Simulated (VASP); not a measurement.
```
CELL_PARAMETERS angstrom
      1.68110    -2.91175     0.00000
      1.68110     2.91175     0.00000
      0.00000     0.00000     5.82122
ATOMIC_POSITIONS crystal
  Ti 0.00000 0.00000 0.00000
  S  0.33333 0.66667 0.23537
  S  0.66667 0.33333 0.76463
```

These are r2SCAN meta-GGA, VASP's PBE PAW potentials (set 64) (plane waves; VASP) values and carry that method's errors. Settings: 520 eV cut-off, 7×7×4 Γ-centred mesh, Gaussian smearing of 0.050 eV, potentials Ti_sv S.

The ions and cell shape at fixed volume are relaxed. What does this cell relax into?

```
CELL_PARAMETERS angstrom
      1.70226    -2.94840     0.00000
      1.70226     2.94840     0.00000
      0.00000     0.00000     5.67738
ATOMIC_POSITIONS crystal
  Ti 0.00000 0.00000 0.00000
  S  0.33333 0.66667 0.24712
  S  0.66667 0.33333 0.75288
```
Space group P-3m1 (164), at a tolerance of 0.03 Å.

How much energy does the relaxation gain?

The energy (σ→0) changes by -18.5 meV/atom, in 5 ionic steps.

| step | E(σ→0) (eV) | max force (eV/Å) | pressure (GPa) | volume (Å³) |
|---|---|---|---|---|
| 1 | -33.4046 | 0.785 | 6.87 | 56.99 |
| 2 | -33.4440 | 0.241 | 4.08 | 56.99 |
| 3 | -33.4490 | 0.037 | 2.65 | 56.99 |
| 4 | -33.4579 | 0.015 | 2.21 | 56.99 |
| 5 | -33.4600 | 0.002 | 1.86 | 56.99 |

The compound is TiS2 in the 1T layered structure. This cell is one point of a volume scan, at 0.94 of the reference volume. Symmetry was kept, so distortions that lower it aren't found.
